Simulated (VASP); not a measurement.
Consider the following.

```xyz
2
Lattice="0.0000 2.2794 2.2794 2.2794 0.0000 2.2794 2.2794 2.2794 0.0000" Properties=species:S:1:pos:R:3 pbc="T T T"
O      1.1397     1.1397     1.1397
Zn     0.0000     0.0000     0.0000
```

Method: PBEsol GGA with spin-orbit coupling, VASP's PBE PAW potentials (set 64) (plane waves; VASP). Numerical set-up: 520 eV cut-off, 9×9×9 Γ-centred mesh, Gaussian smearing of 0.050 eV, potentials O Zn.

Problem. Give the energies of bands 7 to 20 at the high-symmetry points, in eV from the valence-band maximum.

Solution. 
| band | Γ | X | U | L | W |
|---|---|---|---|---|---|
| 7 | -5.73 | -4.92 | -4.90 | -5.47 | -5.00 |
| 8 | -5.73 | -4.92 | -4.71 | -5.47 | -5.00 |
| 9 | -4.46 | -4.52 | -4.50 | -4.53 | -4.57 |
| 10 | -4.46 | -4.52 | -4.35 | -4.53 | -4.36 |
| 11 | -4.46 | -4.24 | -4.26 | -4.31 | -4.09 |
| 12 | -4.46 | -4.24 | -4.25 | -4.31 | -3.90 |
| 13 | -0.04 | -3.27 | -4.05 | -4.07 | -3.75 |
| 14 | -0.04 | -3.27 | -3.99 | -4.07 | -3.70 |
| 15 | -0.04 | -2.31 | -2.78 | -0.87 | -3.12 |
| 16 | -0.04 | -2.31 | -2.69 | -0.87 | -3.10 |
| 17 | 0.00 | -2.29 | -1.79 | -0.82 | -2.21 |
| 18 | 0.00 | -2.29 | -1.75 | -0.82 | -2.09 |
| 19 | 0.55 | 5.06 | 6.50 | 5.35 | 7.06 |
| 20 | 0.55 | 5.06 | 6.50 | 5.35 | 7.08 |

The gap is direct, 0.55 eV, from the valence maximum at Γ to the conduction minimum at Γ.

The structure comes from a measured ZnO entry (F-43m) of the Crystallography Open Database, whose conditions weren't checked. It was relaxed first.
